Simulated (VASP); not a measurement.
Here is the system:

```xyz
4
Lattice="1.9407 -3.3614 0.0000 1.9407 3.3614 0.0000 0.0000 0.0000 4.6017" Properties=species:S:1:pos:R:3 pbc="T T T"
Mn     0.0000     0.0000     2.3008
Mn     0.0000     0.0000     0.0000
Sb     1.9407     1.1205     1.1504
Sb     1.9407    -1.1205     3.4513
```
Starting moments (μB, in the order of the record's atoms Mn Mn Sb Sb): 2.1 2.1 -0.1 -0.1.

The numbers are results of LDA (Ceperley-Alder, Perdew-Zunger), VASP's LDA PAW potentials (set 64) (plane waves; VASP 6.6.1), not measurements. Settings: 500 eV cut-off, 9×9×7 Γ-centred mesh, first-order Methfessel-Paxton smearing of 0.10 eV, potentials Mn_pv Sb.

Energy and stress use the plane-wave basis of the starting cell.

Question: The ions, cell shape and volume at an external pressure of 30.0 GPa are relaxed. What does this cell relax into?

Answer: 
```xyz
4
Lattice="1.9135 -3.3143 0.0000 1.9135 3.3143 0.0000 0.0000 0.0000 4.5605" Properties=species:S:1:pos:R:3 pbc="T T T"
Mn     0.0000     0.0000     2.2802
Mn     0.0000     0.0000     0.0000
Sb     1.9135     1.1048     1.1401
Sb     1.9135    -1.1048     3.4204
```
Space group P6_3/mmc (194), at a tolerance of 0.03 Å. The cell ends with 0.00 μB, on the sites 0.00 0.00 0.00 0.00 μB.

Question: How do energy and volume change from the first to the last step?

Answer: The energy (σ→0) changes by +85.0 meV/atom and the volume by -3.6 %, in 9 ionic steps.

| step | E(σ→0) (eV) | max force (eV/Å) | pressure (GPa) | volume (Å³) |
|---|---|---|---|---|
| 1 | -29.1531 | 0.000 | 20.00 | 60.04 |
| 2 | -27.1777 | 0.000 | 66.59 | 52.26 |
| 3 | -28.8337 | 0.000 | 29.49 | 57.96 |
| 4 | -28.8168 | 0.000 | 29.92 | 57.87 |
| 5 | -28.8088 | 0.000 | 30.18 | 57.82 |
| 6 | -28.8074 | 0.000 | 30.24 | 57.81 |
| 7 | -28.8068 | 0.000 | 30.22 | 57.81 |
| 8 | -28.8348 | 0.000 | 29.67 | 57.96 |
| 9 | -28.8132 | 0.000 | 29.95 | 57.85 |

The compound is MnSb in the NiAs type structure. This run relaxes it under an external pressure of 30 GPa. Symmetry was kept, so distortions that lower it aren't found.
